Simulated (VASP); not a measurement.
These are PBEsol GGA, VASP's PBE PAW potentials (set 64) (plane waves; VASP) values and carry that method's errors.

A VASP calculation is set up with these files.

**INCAR**
```
NELM = 100   # most electronic steps
SYSTEM = Sn
ALGO = Normal   # blocked Davidson
EDIFF = 1E-7   # SCF stop (eV)
SIGMA = 0.05   # width (eV)
LCHARG = .FALSE.
GGA = PS
LREAL = .FALSE.   # projection in real space or not
PREC = Accurate
LMAXMIX = 4   # l cut-off of mixed one-centre charges
LWAVE = .FALSE.
ENCUT = 400
LASPH = .TRUE.   # aspherical one-centre terms
ISMEAR = 0   # Gaussian
ICHARG = 11
LORBIT = 11
```

**POSCAR**
```
Sn
1
   -2.9135247553     2.9135247553     1.5800952692
    2.9135247553    -2.9135247553     1.5800952692
    2.9135247553     2.9135247553    -1.5800952692
Sn
2
Direct
  0.2500000000   0.7500000000   0.5000000000
  0.0000000000   0.0000000000   0.0000000000
```

File KPOINTS:
```
k-points along high-symmetry lines
11
Line-mode
Reciprocal
  0.000000   0.000000   0.000000 ! GAMMA
 -0.000000   0.000000   0.500000 ! X

 -0.000000   0.000000   0.500000 ! X
 -0.500000   0.500000   0.500000 ! M

 -0.500000   0.500000   0.500000 ! M
  0.000000   0.000000   0.000000 ! GAMMA

  0.000000   0.000000   0.000000 ! GAMMA
  0.324380   0.324380  -0.324380 ! Z

 -0.324380   0.675620   0.324380 ! Z_0
 -0.500000   0.500000   0.500000 ! M

 -0.000000   0.000000   0.500000 ! X
  0.250000   0.250000   0.250000 ! P

  0.250000   0.250000   0.250000 ! P
  0.000000   0.500000  -0.000000 ! N

  0.000000   0.500000  -0.000000 ! N
  0.000000   0.000000   0.000000 ! GAMMA
```

POTCAR, in this order: Sn_d (PBE.64 set). Program: vasp_std. Read from the step before: CHGCAR.

The resulting files:

OUTCAR:
```
 ion  position               nearest neighbor table
   1  0.250  0.750  0.500-   2 3.02   2 3.02   2 3.02   2 3.02   2 3.76   2 3.76   2 3.76   2 3.76
  LATTYP: Found a body centered tetragonal cell.
 ALAT       =     5.8270495106
 C/A-ratio  =     0.5423311631
 Subroutine PRICEL returns:
 Original cell was already a primitive cell.
 Subroutine GETGRP returns: Found 16 space group operations
The static configuration has the point symmetry D_2d.
 The point group associated with its full space group is D_4h.
The dynamic configuration has the point symmetry D_2d.
 Subroutine INISYM returns: Found 16 space group operations
   k-points           NKPTS =     88   k-points in BZ     NKDIM =     88   number of bands    NBANDS=     18
   number of dos      NEDOS =    301   number of ions     NIONS =      2
   total plane-waves  NPLWV =  27000
   dimension x,y,z NGX =    30 NGY =   30 NGZ =   30
   dimension x,y,z NGXF=    60 NGYF=   60 NGZF=   60
   ions per type =               2
   PREC   = accura    normal or accurate (medium, high low for compatibility)
   ISTART =      0    job   : 0-new  1-cont  2-samecut
   ICHARG =     11    charge: 1-file 2-atom 10-const
   ISPIN  =      1    spin polarized calculation?
   LNONCOLLINEAR =      F non collinear calculations
   LSORBIT =      F    spin-orbit coupling
   INIWAV =      1    electr: 0-lowe 1-rand  2-diag
   ENCUT  =  400.0 eV  29.40 Ry    5.42 a.u.   7.20  7.20  7.20*2*pi/ulx,y,z
   NELM   =    100;   NELMIN=  2; NELMDL= -5     # of ELM steps
   EDIFF  = 0.1E-06   stopping-criterion for ELM
   LREAL  =      F    real-space projection
   NLSPLINE    = F    spline interpolate recip. space projectors
   LMAXMIX     =    4 max onsite mixed and CHGCAR
   VOSKOWN=      0    Vosko Wilk Nusair interpolation
   EDIFFG = 0.1E-05   stopping-criterion for IOM
   NSW    =      0    number of steps for IOM
   NBLOCK =      1;   KBLOCK =      1    inner block; outer block
   IBRION =     -1    ionic relax: 0-MD 1-quasi-New 2-CG
   NFREE  =      0    steps in history (QN), initial steepest desc. (CG)
   ISIF   =      2    stress and relaxation
   ISYM   =      2    0-nonsym 1-usesym 2-fastsym
   TEIN   =    0.0    initial temperature
...
```

### OSZICAR
```
       N       E                     dE             d eps       ncg     rms          rms(c)
DAV:   1     0.184990235835E+03    0.18499E+03   -0.13191E+04  3172   0.211E+03
DAV:   2     0.588217615390E+01   -0.17911E+03   -0.17711E+03  3180   0.410E+02
DAV:   3    -0.100977855808E+02   -0.15980E+02   -0.15783E+02  3704   0.131E+02
DAV:   4    -0.105228101927E+02   -0.42502E+00   -0.42461E+00  3664   0.236E+01
DAV:   5    -0.105389952635E+02   -0.16185E-01   -0.16185E-01  4358   0.403E+00
DAV:   6    -0.105393658481E+02   -0.37058E-03   -0.37058E-03  3770   0.504E-01
DAV:   7    -0.105393846057E+02   -0.18758E-04   -0.18758E-04  4430   0.964E-02
DAV:   8    -0.105393852382E+02   -0.63248E-06   -0.63169E-06  3754   0.134E-02
DAV:   9    -0.105393852813E+02   -0.43110E-07   -0.42689E-07  2574   0.269E-03
   1 F= -.10539385E+02 E0= -.10539178E+02  d E =-.415094E-03
```

File OUTCAR:
```
 val. band max:        8.0516888991   @ k =   0.0000   0.0000   0.4500

 cond. band min:       8.1308082439   @ k =   0.1622   0.1622  -0.1622



 k-point     1 :       0.0000    0.0000    0.0000
  band No.  band energies     occupation
      1     -13.6069      2.00000
      2     -13.5250      2.00000
      3     -13.4770      2.00000
      4     -13.4692      2.00000
      5     -13.3062      2.00000
      6     -13.3062      2.00000
      7     -13.2954      2.00000
      8     -13.2954      2.00000
      9     -13.2058      2.00000
     10     -13.0931      2.00000
     11      -3.2796      2.00000
     12       4.2885      2.00000
     13       5.9297      2.00000
     14       5.9297      2.00000
     15      10.8762      0.00000
     16      14.1914      0.00000
     17      14.1914      0.00000
     18      14.9609      0.00000

 k-point     2 :       0.0000    0.0000    0.0500
  band No.  band energies     occupation
      1     -13.6048      2.00000
      2     -13.5254      2.00000
      3     -13.4752      2.00000
      4     -13.4705      2.00000
      5     -13.3072      2.00000
      6     -13.3051      2.00000
      7     -13.2948      2.00000
      8     -13.2946      2.00000
      9     -13.2071      2.00000
     10     -13.0954      2.00000
     11      -3.2569      2.00000
     12       4.0560      2.00000
     13       5.9569      2.00000
     14       6.1171      2.00000
     15      10.9834      0.00000
     16      13.9383      0.00000
     17      14.0513      0.00000
     18      15.0016      0.00000

 k-point     3 :       0.0000    0.0000    0.1000
  band No.  band energies     occupation
      1     -13.5983      2.00000
      2     -13.5265      2.00000
      3     -13.4745      2.00000
      4     -13.4696      2.00000
      5     -13.3103      2.00000
      6     -13.3017      2.00000
      7     -13.2932      2.00000
      8     -13.2923      2.00000
      9     -13.2109      2.00000
     10     -13.1020      2.00000
...
```

The density is held fixed in this step, so its total energy and stress have no physical meaning. Unless said otherwise, spin-orbit coupling is left out, though it shifts the bands of the heavy elements here.

The crystal is Sn in the beta structure, relaxed first. It is a metal: bands 13 and 14 are filled at some k-points and empty at others. The "val. band max" and "cond. band min" lines only sort the sampled levels by occupation, and the space between them is no band gap.
